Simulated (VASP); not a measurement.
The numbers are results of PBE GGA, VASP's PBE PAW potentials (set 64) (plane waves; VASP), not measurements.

The input files of a VASP run:

**POSCAR**
```
WC
1
    1.4624212897    -2.5329880520    -0.0000000000
    1.4624212897     2.5329880520     0.0000000000
    0.0000000000    -0.0000000000     2.8483751412
W C
1 1
Direct
  0.0000000000   0.0000000000   0.0000000000
  0.3504279371   0.6837619371   0.5000000000
```

### KPOINTS
```
Automatic mesh
0
Gamma
14 14 12
0 0 0
```

### INCAR
```
ALGO = Normal
EDIFF = 1E-7
ENCUT = 600
GGA = PE
ISIF = 2
ISMEAR = 1
LASPH = .TRUE.
LCHARG = .FALSE.
LMAXMIX = 6
LREAL = .FALSE.
LWAVE = .FALSE.
NELM = 100
PREC = Accurate
SIGMA = 0.1
SYSTEM = WC
```

POTCAR, in this order: W_sv C (PBE.64 set). Program: vasp_std.

The run wrote:

**OUTCAR**
```
 ion  position               nearest neighbor table
   1  0.000  0.000  0.000-   2 2.18   2 2.18   2 2.21   2 2.21   2 2.24   2 2.24
   2  0.350  0.684  0.500-   1 2.18   1 2.18   1 2.21   1 2.21   1 2.24   1 2.24
  LATTYP: Found a hexagonal cell.
 ALAT       =     2.9248426454
 C/A-ratio  =     0.9738558571
 Subroutine PRICEL returns:
 Original cell was already a primitive cell.
 Subroutine GETGRP returns: Found  2 space group operations
The static configuration has the point symmetry C_1h.
The dynamic configuration has the point symmetry C_1h.
 Subroutine INISYM returns: Found  2 space group operations
 Subroutine IBZKPT returns following result:
 Found    700 irreducible k-points:

 Following reciprocal coordinates:
            Coordinates               Weight
  0.000000  0.000000  0.000000      1.000000
  0.071429  0.000000  0.000000      2.000000
  0.000000  0.071429  0.000000      2.000000
 -0.071429  0.071429  0.000000      2.000000
  0.142857  0.000000  0.000000      2.000000
  0.000000  0.142857  0.000000      2.000000
 -0.142857  0.142857  0.000000      2.000000
  0.214286  0.000000  0.000000      2.000000
  0.000000  0.214286  0.000000      2.000000
 -0.214286  0.214286  0.000000      2.000000
  0.285714  0.000000  0.000000      2.000000
  0.000000  0.285714  0.000000      2.000000
 -0.285714  0.285714  0.000000      2.000000
  0.357143  0.000000  0.000000      2.000000
  0.000000  0.357143  0.000000      2.000000
 -0.357143  0.357143  0.000000      2.000000
  0.428571  0.000000  0.000000      2.000000
  0.000000  0.428571  0.000000      2.000000
 -0.428571  0.428571  0.000000      2.000000
  0.500000 -0.000000  0.000000      1.000000
 -0.000000  0.500000  0.000000      1.000000
  0.500000  0.500000  0.000000      1.000000
  0.071429  0.071429  0.000000      2.000000
 -0.071429  0.142857  0.000000      2.000000
 -0.142857  0.071429  0.000000      2.000000
  0.142857  0.071429  0.000000      2.000000
 -0.071429  0.214286  0.000000      2.000000
 -0.214286  0.142857  0.000000      2.000000
 -0.142857  0.214286  0.000000      2.000000
  0.071429  0.142857  0.000000      2.000000
  0.214286 -0.071429  0.000000      2.000000
  0.214286  0.071429  0.000000      2.000000
 -0.071429  0.285714  0.000000      2.000000
 -0.285714  0.214286  0.000000      2.000000
 -0.214286  0.285714  0.000000      2.000000
  0.071429  0.214286  0.000000      2.000000
  0.285714 -0.071429  0.000000      2.000000
  0.285714  0.071429  0.000000      2.000000
 -0.071429  0.357143  0.000000      2.000000
 -0.357143  0.285714  0.000000      2.000000
   k-points           NKPTS =    700   k-points in BZ     NKDIM =    700   number of bands    NBANDS=     13
   number of dos      NEDOS =    301   number of ions     NIONS =      2
   total plane-waves  NPLWV =  13824
   dimension x,y,z NGX =    24 NGY =   24 NGZ =   24
   dimension x,y,z NGXF=    48 NGYF=   48 NGZF=   48
   ions per type =               1   1
   PREC   = accura    normal or accurate (medium, high low for compatibility)
   ISTART =      0    job   : 0-new  1-cont  2-samecut
   ICHARG =      2    charge: 1-file 2-atom 10-const
   ISPIN  =      1    spin polarized calculation?
   LNONCOLLINEAR =      F non collinear calculations
   LSORBIT =      F    spin-orbit coupling
   INIWAV =      1    electr: 0-lowe 1-rand  2-diag
   ENCUT  =  600.0 eV  44.10 Ry    6.64 a.u.   5.84  5.84  5.69*2*pi/ulx,y,z
   NELM   =    100;   NELMIN=  2; NELMDL= -5     # of ELM steps
   EDIFF  = 0.1E-06   stopping-criterion for ELM
   LREAL  =      F    real-space projection
   NLSPLINE    = F    spline interpolate recip. space projectors
...
```

File OSZICAR:
```
       N       E                     dE             d eps       ncg     rms          rms(c)
DAV:   1     0.120717794423E+03    0.12072E+03   -0.10645E+04 18216   0.170E+03
DAV:   2    -0.210282385556E+02   -0.14175E+03   -0.13801E+03 20515   0.406E+02
DAV:   3    -0.254695608103E+02   -0.44413E+01   -0.43951E+01 22570   0.649E+01
DAV:   4    -0.255154287353E+02   -0.45868E-01   -0.45840E-01 19800   0.699E+00
DAV:   5    -0.255158155490E+02   -0.38681E-03   -0.38680E-03 21520   0.668E-01    0.315E+01
DAV:   6    -0.225295431469E+02    0.29863E+01   -0.97802E+00 20650   0.319E+01    0.822E+00
DAV:   7    -0.224591941328E+02    0.70349E-01   -0.44891E-01 19245   0.592E+00    0.594E+00
DAV:   8    -0.224328161542E+02    0.26378E-01   -0.76936E-02 20185   0.265E+00    0.850E-01
DAV:   9    -0.224315998298E+02    0.12163E-02   -0.42466E-03 19640   0.516E-01    0.146E-01
DAV:  10    -0.224315459199E+02    0.53910E-04   -0.29353E-04 21110   0.232E-01    0.785E-02
DAV:  11    -0.224315431652E+02    0.27547E-05   -0.28663E-05 19765   0.486E-02    0.111E-02
DAV:  12    -0.224315418054E+02    0.13598E-05   -0.58755E-06 20105   0.234E-02    0.386E-03
DAV:  13    -0.224315418265E+02   -0.21050E-07   -0.11996E-07 12880   0.379E-03
   1 F= -.22431542E+02 E0= -.22431530E+02  d E =-.358633E-04
```

**OUTCAR**
```
------------------------ aborting loop because EDIFF is reached ----------------------------------------
  FORCE on cell =-STRESS in cart. coord.  units (eV):
  Direction    XX          YY          ZZ          XY          YZ          ZX
  --------------------------------------------------------------------------------------
  Total        0.0031699      0.0188933      0.1473601     -0.2475650      0.0000000      0.0000000
  in kB        0.2406671      1.4344493     11.1881326    -18.7960676      0.0000000      0.0000000
  external PRESSURE =       4.2877496 kB  Pullay stress =       0.0000000 kB
  volume of cell :       21.10
      direct lattice vectors                 reciprocal lattice vectors
     1.462421290 -2.532988052  0.000000000     0.341898743 -0.197395325  0.000000000
     1.462421290  2.532988052  0.000000000     0.341898743  0.197395325  0.000000000
     0.000000000  0.000000000  2.848375141     0.000000000  0.000000000  0.351077351
 POSITION                                       TOTAL-FORCE (eV/Angst)
 -----------------------------------------------------------------------------------
      0.00000      0.00000      0.00000         0.745729     -0.029885      0.000000
      1.51242      0.84433      1.42419        -0.745729      0.029885      0.000000
 -----------------------------------------------------------------------------------
    total drift:                               -0.000022      0.000002      0.000000
  FREE ENERGIE OF THE ION-ELECTRON SYSTEM (eV)
  ---------------------------------------------------
  free  energy   TOTEN  =       -22.4315418265 eV

  energy  without entropy=      -22.4315059632  energy(sigma->0) =      -22.43152987
```
(Selected blocks of OUTCAR.)

File OUTCAR:
```
 val. band max:       10.8359984329   @ k =  -0.0714   0.0714   0.3333

 cond. band min:      10.8486508152   @ k =   0.0714   0.4286  -0.4167


 Fermi energy:        10.8480127827

 k-point     1 :       0.0000    0.0000    0.0000
  band No.  band energies     occupation
      1     -63.1968      2.00000
      2     -27.1747      2.00000
      3     -27.0874      2.00000
      4     -27.0813      2.00000
      5      -3.4840      2.00000
      6       6.6086      2.00000
      7       7.5121      2.00000
      8       7.6394      2.00000
      9      10.9291      0.01423
     10      13.9535      0.00000
     11      14.0624      0.00000
     12      16.0382      0.00000
     13      16.5430      0.00000

 k-point     2 :       0.0714    0.0000    0.0000
  band No.  band energies     occupation
      1     -63.1941      2.00000
      2     -27.1696      2.00000
      3     -27.1215      2.00000
      4     -27.0962      2.00000
      5      -3.3509      2.00000
      6       6.6364      2.00000
      7       7.4556      2.00000
      8       7.6439      2.00000
      9      10.5090      2.00002
     10      13.9964      0.00000
     11      14.4487      0.00000
     12      15.8093      0.00000
     13      16.4764      0.00000

 k-point     3 :       0.0000    0.0714    0.0000
  band No.  band energies     occupation
      1     -63.1941      2.00000
      2     -27.1697      2.00000
      3     -27.1263      2.00000
      4     -27.0909      2.00000
      5      -3.3551      2.00000
      6       6.6562      2.00000
      7       7.3321      2.00000
      8       7.7502      2.00000
      9      10.5648      2.00046
     10      13.9053      0.00000
     11      14.4613      0.00000
     12      15.9523      0.00000
     13      16.3331      0.00000

 k-point     4 :      -0.0714    0.0714    0.0000
  band No.  band energies     occupation
      1     -63.1941      2.00000
      2     -27.1697      2.00000
      3     -27.1248      2.00000
...
```

Unless said otherwise, spin-orbit coupling is left out, though it shifts the bands of the heavy elements here.

The compound is WC in the wc structure. This cell was strained or had an atom moved on purpose.
